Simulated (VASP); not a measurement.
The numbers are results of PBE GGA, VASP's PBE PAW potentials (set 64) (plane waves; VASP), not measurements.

A VASP calculation is set up with these files.

**KPOINTS**
```
Automatic mesh
0
Gamma
4 4 4
0 0 0
```

POSCAR:
```
SiC
3.0413190
  0.0000000000   0.7071066863   0.7071066863
  0.7071066863   0.0000000000   0.7071066863
  0.7071066863   0.7071066863   0.0000000000
Si C
1 1
Cartesian
  0.0000000000   0.0000000000   0.0000000000
  0.3535533431   0.3535533431   0.3535533431
```

### INCAR
```
# general
SYSTEM  = SiC
PREC    = Normal
ENCUT   = 500
LREAL   = F
LASPH   = T
NBANDS  = 531

# electronic loop
EDIFF   = 1E-8
NELM    = 1
ALGO    = Exact

# smearing
ISMEAR  = 0
SIGMA   = 0.01

# functional
GGA     = PE

# output
LWAVE   = T
LCHARG  = F

# other
LOPTICS = T
```

POTCAR, in this order: Si_GW C_GW_new (PBE.64 set). Program: vasp_std. Read from the step before: WAVECAR.

Output

File OSZICAR:
```
       N       E                     dE             d eps       ncg     rms          rms(c)
DIA:   1    -0.148756628615E+02   -0.14876E+02    0.00000E+00     0   0.000E+00
   1 F= -.14875663E+02 E0= -.14875663E+02  d E =0.000000E+00
 imaginary and real dielectric function
```

File OUTCAR:
```


 plasma frequency squared (from intraband transitions) (eV^2)
  --------------------------------------------------------------------------------------
       0.000       0.000       0.000
       0.000       0.000       0.000
       0.000       0.000       0.000

 plasma frequency squared (from interband transitions, int dw w eps(2)(w)) (eV^2)
  --------------------------------------------------------------------------------------
     627.804       0.000       0.000       0.000       0.000      -0.000
       0.000      -0.000     627.804       0.000       0.000       0.000
       0.000       0.000       0.000      -0.000     627.804       0.000
```
(Selected blocks of OUTCAR.)

### OUTCAR
```
 val. band max:        9.0990500329   @ k =   0.0000   0.0000   0.0000

 cond. band min:      10.3657990783   @ k =   0.5000   0.5000   0.0000



 k-point     1 :       0.0000    0.0000    0.0000
  band No.  band energies     occupation
      1      -6.6507      2.00000
      2       9.0990      2.00000
      3       9.0990      2.00000
      4       9.0991      2.00000
      5      15.7878      0.00000
      6      16.6253      0.00000
      7      16.6253      0.00000
      8      16.6253      0.00000
      9      23.7721      0.00000
     10      23.7721      0.00000
     11      26.1368      0.00000
     12      26.6345      0.00000
     13      26.6345      0.00000
     14      26.6345      0.00000
     15      33.1864      0.00000
     16      43.7217      0.00000
     17      43.7217      0.00000
     18      43.7218      0.00000
     19      51.6357      0.00000
     20      51.6357      0.00000
     21      51.6357      0.00000
     22      52.8686      0.00000
     23      52.8686      0.00000
     24      57.5228      0.00000
     25      57.5228      0.00000
     26      57.5229      0.00000
     27      70.3703      0.00000
     28      70.5763      0.00000
     29      70.5763      0.00000
     30      70.5763      0.00000
     31      72.7427      0.00000
     32      72.7427      0.00000
     33      73.3566      0.00000
     34      73.3567      0.00000
     35      73.3567      0.00000
     36      80.1187      0.00000
     37      80.1187      0.00000
     38      80.6092      0.00000
     39      81.4100      0.00000
     40      81.4100      0.00000
     41      81.4100      0.00000
     42      82.7784      0.00000
     43      82.7784      0.00000
     44      82.7784      0.00000
     45      83.8912      0.00000
     46      83.8912      0.00000
     47      83.8912      0.00000
     48      84.1808      0.00000
     49      84.1809      0.00000
     50      84.1809      0.00000
     51      89.7424      0.00000
     52      89.7424      0.00000
...
```

This step diagonalises the Hamiltonian once, starting from the orbitals of the step before, to get many empty bands. It does no self-consistency cycle of its own.

The compound is SiC in the zinc blende structure. This cell is one point of a volume scan, at 0.96 of the reference volume. The k-mesh is coarse (spacing up to 0.63 per Å, 2π included), so the numbers may not be converged in it.
